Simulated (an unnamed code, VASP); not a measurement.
# Cross-check of As (black arsenene, 1 layer) between VASP and the unnamed code, part 2 of 2

Wanted: the spread between two codes on one cell, functional and k mesh. Of the first pair: The structure shown is the start of the unnamed-code relaxation below; VASP solves that cell, so the two are compared at the walk's first step.

VASP 6.6.1 and the unnamed code.

So far: Starting point; the unnamed code: relaxation, PBE; VASP: single point, PBE, start cell, pair 1.

## 3. VASP: single point, PBE, start cell, pair 1 (continued)

Level of this step: PBE; plane waves and PAW (As) (VASP).

Numbers of over 12 decimals in the logs are rounded to 6 here.

From OUTCAR (step 3):

```text
ion  position               nearest neighbor table
   1  0.090  0.000  0.429-   2 2.39   2 2.39   3 2.62
   2  0.410  0.500  0.435-   1 2.39   1 2.39   4 2.44
   3  0.910  0.000  0.571-   4 2.39   4 2.39   1 2.62
   4  0.590  0.500  0.565-   3 2.39   3 2.39   2 2.44

  LATTYP: Found a simple orthorhombic cell.
 ALAT       =     3.6800000000
 B/A-ratio  =     1.2907608696
 C/A-ratio  =     4.7500000000

 Subroutine GETGRP returns: Found  4 space group operations
 (whereof  4 operations were pure point group operations)

The static configuration has the point symmetry C_2h.

 Found     25 irreducible k-points:

   k-points           NKPTS =     25   k-points in BZ     NKDIM =     25   number of bands    NBANDS=     16

   dimension x,y,z NGX =    32 NGY =   24 NGZ =  120
   dimension x,y,z NGXF=    64 NGYF=   48 NGZF=  240

   ENCUT  =  400.0 eV  29.40 Ry    5.42 a.u.   7.75  6.00 28.51*2*pi/ulx,y,z

   NELECT =      20.0000    total number of electrons

 k-points in reciprocal lattice and weights: Automatic mesh
   0.00000000  0.00000000  0.00000000       0.016
   0.12500000  0.00000000  0.00000000       0.031
   0.25000000  0.00000000  0.00000000       0.031
   0.37500000  0.00000000  0.00000000       0.031
   0.50000000  0.00000000  0.00000000       0.016
   0.00000000  0.12500000  0.00000000       0.031
   0.12500000  0.12500000  0.00000000       0.062
   0.25000000  0.12500000  0.00000000       0.062
   0.37500000  0.12500000  0.00000000       0.062
[...]
0.37500000  0.50000000  0.00000000       0.031
   0.50000000  0.50000000  0.00000000       0.016

 dipolmoment           0.000000      0.000000     -0.000000 electrons x Angstroem

 average (electrostatic) potential at core
       1 -56.8538       2 -56.7625       3 -56.8538       4 -56.7625

 E-fermi :  -1.5538

 k-point     1 :       0.0000    0.0000    0.0000
  band No.  band energies     occupation
    ...
      6      -5.4326      2.00000
      7      -5.3022      2.00000
      8      -3.9663      2.00000
      9      -3.3112      2.00000
     10      -1.7107      1.91685
     11      -1.3907      0.07368
     12      -0.6888      0.00000
     13      -0.0958      0.00000
     14       1.5451      0.00000
     15       2.2056      0.00000
    ...

 k-point     2 :       0.1250    0.0000    0.0000
  band No.  band energies     occupation
    ...
      6      -5.2434      2.00000
      7      -5.1780      2.00000
      8      -3.9932      2.00000
      9      -3.0795      2.00000
     10      -2.3177      2.00000
     11      -0.9139      0.00001
     12      -0.5411      0.00000
     13      -0.2876      0.00000
     14       1.4385      0.00000
     15       2.3029      0.00000
    ...

 k-point     3 :       0.2500    0.0000    0.0000
  band No.  band energies     occupation
    ...
      6      -5.0762      2.00000
      7      -4.5382      2.00000
      8      -4.0868      2.00000
      9      -3.2008      2.00000
     10      -2.3708      2.00000
     11      -0.8255      0.00000
     12      -0.6364      0.00000
     13      -0.0246      0.00000
     14       1.2514      0.00000
     15       2.5521      0.00000
    ...

  Total        4.8798411      2.8988062      0.3298302      0.0000000      0.0000000      0.2864579
  in kB       25.5878269     15.2001162      1.7294905      0.0000000      0.0000000      1.5020644
  external PRESSURE =      14.1724779 kB  Pullay stress =       0.0000000 kB

  energy-cutoff  :      400.00
  volume of cell :      305.55
      direct lattice vectors                 reciprocal lattice vectors
     4.750000000  0.000000000  0.000000000     0.210526316  0.000000000  0.000000000
     0.000000000  3.680000000  0.000000000     0.000000000  0.271739130  0.000000000
     0.000000000  0.000000000 17.480000000     0.000000000  0.000000000  0.057208238

 POSITION                                       TOTAL-FORCE (eV/Angst)
 -----------------------------------------------------------------------------------
      0.42750      0.00000      7.50000        -1.643087      0.000000      0.587719
      1.94750      1.84000      7.60000         1.661573      0.000000     -0.790057
      4.32250      0.00000      9.98000         1.643087      0.000000     -0.587719
      2.80250      1.84000      9.88000        -1.661573      0.000000      0.790057
 -----------------------------------------------------------------------------------
    total drift:                                0.000000     -0.000000     -0.000000

  FREE ENERGIE OF THE ION-ELECTRON SYSTEM (eV)
  ---------------------------------------------------
  free  energy   TOTEN  =       -18.1478330169 eV

  energy  without entropy=      -18.1471321180  energy(sigma->0) =      -18.14748257

 vacuum level on the upper side and lower side of the slab         2.707         2.707

 total charge
# of ion       s       p       d       tot
------------------------------------------
    1        1.288   1.400   0.047   2.735
    2        1.274   1.451   0.053   2.778
    3        1.288   1.400   0.047   2.735
    4        1.274   1.451   0.053   2.778
--------------------------------------------------
tot          5.125   5.701   0.200  11.026

[... 3 further parts left out ...]
```

## 4. Comparison

Known differences besides the potentials themselves: the data sets hold 60 valence electrons in the unnamed code (on its default PAW (the set named soft_2) files) and 20 in VASP; the cutoff is 420 eV in the unnamed code and 400 eV in VASP. Total energies have different zeros and are not compared.

Forces (eV/Å; atoms numbered as in POSCAR):

```tsv
atom	unnamed code x, y, z	VASP x, y, z
As1	-1.570, 0.000, 0.619	-1.643, 0.000, 0.588
As2	1.600, 0.000, -0.748	1.662, 0.000, -0.790
As3	1.570, 0.000, -0.619	1.643, 0.000, -0.588
As4	-1.600, 0.000, 0.748	-1.662, 0.000, 0.790
```

The forces differ by 45 meV/Å r.m.s., which is 4.3 % of the r.m.s. force of 1.035 eV/Å (both taken over all components). Where the cell holds vacuum, a pressure given here is an average over it and none of the material.

## 5. Other set-ups

Further runs change the set-up of one program: the unnamed code's method, potentials or start, or VASP's data sets, cutoff or form of LDA. The table gives that difference for each run.

```tsv
run	r.m.s. force difference (meV/Å)
as above	45
VASP with the data sets As_d and a cutoff of 520 eV	5.8
```

## 6. The unnamed code: relaxation, PBE

This run makes the geometry at which the two programs are then compared.

The structure compared here is the end of the unnamed-code relaxation.

This is the run of step 2 again, met here at its other cell.

## 7. VASP: single point, PBE, cell relaxed in part, pair 2

The same cell, functional, mesh and smearing now go to VASP, with its own data sets.

Contents of INCAR:

```
SYSTEM = As
PREC = Accurate
ENCUT = 500
EDIFF = 1E-06
NELM = 120
ISMEAR = -1
SIGMA = 0.05
LREAL = .FALSE.
ALGO = Normal
GGA = PE
NBANDS = 16
LORBIT = 11
LWAVE = .FALSE.
LCHARG = .FALSE.
ISIF = 2
LDIPOL = .TRUE.
IDIPOL = 3
DIPOL = 0.5 0.5 0.5
LVHAR = .TRUE.
LASPH = .TRUE.
GGA_COMPAT = .FALSE.
EFERMI = MIDGAP
NELMDL = -8
```

Contents of POSCAR:

```
As
1.0
    4.7619551093      0.0000000000      0.0000000000
    0.0000000000      3.6827181340      0.0000000000
    0.0000000000      0.0000000000     17.4800000000
As
4
Direct
    0.0717664566      0.0000000000      0.4315115456
    0.4282984800      0.5000000000      0.4315161226
    0.9282336034      0.0000000000      0.5684884433
    0.5717015800      0.5000000000      0.5684838663
```

Contents of KPOINTS:

```
Automatic mesh
0
Gamma
8 8 1
0 0 0
```

PAW data sets: As (PBE family, release 64).

The run is started by

```sh
> mpirun -np 1 vasp_std
```

Log:

```text
[... set-up lines as in an earlier step ...]
 entering main loop
       N       E                     dE             d eps       ncg     rms          rms(c)
DAV:   1     0.119960132425E+03    0.11996E+03   -0.61455E+03   800   0.854E+02
DAV:   2    -0.457339491833E+01   -0.12453E+03   -0.11956E+03  1208   0.143E+02
DAV:   3    -0.183363773984E+02   -0.13763E+02   -0.13707E+02  1128   0.572E+01
DAV:   4    -0.186264839489E+02   -0.29011E+00   -0.28956E+00  1056   0.100E+01
[...]
DAV:  20    -0.185171794371E+02   -0.22985E-04   -0.18967E-06   808   0.377E-03    0.560E-04
DAV:  21    -0.185171843109E+02   -0.48738E-05   -0.38529E-07   800   0.166E-03    0.108E-04
DAV:  22    -0.185171849910E+02   -0.68018E-06   -0.46362E-08   728   0.590E-04
   1 F= -.18517185E+02 E0= -.18517177E+02  d E =-.151837E-04
```

OUTCAR, selected parts (step 7):

```text
  Total        0.1795472      0.1466174      0.1840297      0.0000000      0.0000000      0.0024874
  in kB        0.9384128      0.7663035      0.9618410      0.0000000      0.0000000      0.0130006
  external PRESSURE =       0.8888524 kB  Pullay stress =       0.0000000 kB

 POSITION                                       TOTAL-FORCE (eV/Angst)
 -----------------------------------------------------------------------------------
      0.34175      0.00000      7.54282        -0.037740      0.000000     -0.038329
      2.03954      1.84136      7.54290         0.036704     -0.000000     -0.039584
      4.42021      0.00000      9.93718         0.037740     -0.000000      0.038329
      2.72242      1.84136      9.93710        -0.036704     -0.000000      0.039584
 -----------------------------------------------------------------------------------
    total drift:                               -0.000118     -0.000000      0.000164

  FREE ENERGIE OF THE ION-ELECTRON SYSTEM (eV)
  ---------------------------------------------------
  free  energy   TOTEN  =       -18.5171849910 eV

  energy  without entropy=      -18.5171698074  energy(sigma->0) =      -18.51717740

[... 1 part as in an earlier step ...]

[... 2 further parts left out ...]
[key lines of the parts left out:]
E-fermi :  -1.5427
```

## 8. Comparison

What differs besides the data sets and the points named for the pairs above, as far as they apply: the data sets hold 60 valence electrons in the unnamed code (on its default PAW (the set named soft_2) files) and 20 in VASP; the cutoff is 420 eV in the unnamed code and 500 eV in VASP; the unnamed code's pressure holds a Pulay correction, VASP's none. Total energies have different zeros and are not compared.

Compared:

```tsv
quantity	unnamed code	VASP	difference
pressure (GPa)	0.00	0.09	-0.09
gap on the k mesh (eV)	0.822	0.814	+0.008
```

Forces (eV/Å; atoms numbered as in POSCAR):

```tsv
atom	unnamed code x, y, z	VASP x, y, z
As1	0.000, 0.000, 0.001	-0.038, 0.000, -0.038
As2	-0.001, 0.000, 0.000	0.037, 0.000, -0.040
As3	0.000, 0.000, -0.001	0.038, 0.000, 0.038
As4	0.001, 0.000, 0.000	-0.037, 0.000, 0.040
```

The forces differ by 32 meV/Å r.m.s., where the r.m.s. force is 0.001 eV/Å in the unnamed code and 0.031 eV/Å in VASP: the atoms lie near their places of rest in the unnamed code, so a percentage would say little (all taken over all components). A gap on the mesh is an upper bound, since the band edges may lie between its points. Where the cell holds vacuum, a pressure given here is an average over it and none of the material.

## 9. What came out

```yaml
r_m_s_force_difference_single_point_pbe_start_cell_pair_1: 4.3 % of the r.m.s. force
r_m_s_force_difference_single_point_pbe_cell_relaxed_in_part_pair_2: 32 meV/Å
```

In words: The r.m.s. force difference is 32 meV/Å (single point, PBE, cell relaxed in part, pair 2), beyond the 12 meV/Å picked in this series as the mark of a large difference. The data sets hold unlike numbers of valence electrons (60 in the unnamed code and 20 in VASP), so part of the differences may come from the potentials. Single point, PBE, start cell, pair 1, VASP with the data sets As_d and a cutoff of 520 eV: r.m.s. force difference goes from 45 to 5.8 meV/Å. What causes the difference of the single point, PBE, cell relaxed in part, pair 2 pair stays open here. How closely two codes agree says nothing of how well the functional describes the real material.

[Lines on the potential files, build, host, timing and source positions are cut from VASP's logs without a mark.]

[Logs are printed without paths, hosts, clocks, repeated set-up lines and the standing remarks that a program may print on its own settings, such as how far it seeks lower states.]

[Hosts, paths, dates, database ids (printed as entryN), source tags and the programs' standing remarks are cut or masked in the printed files.]

[VASP runs that did not converge can be left out without a line of their own.]
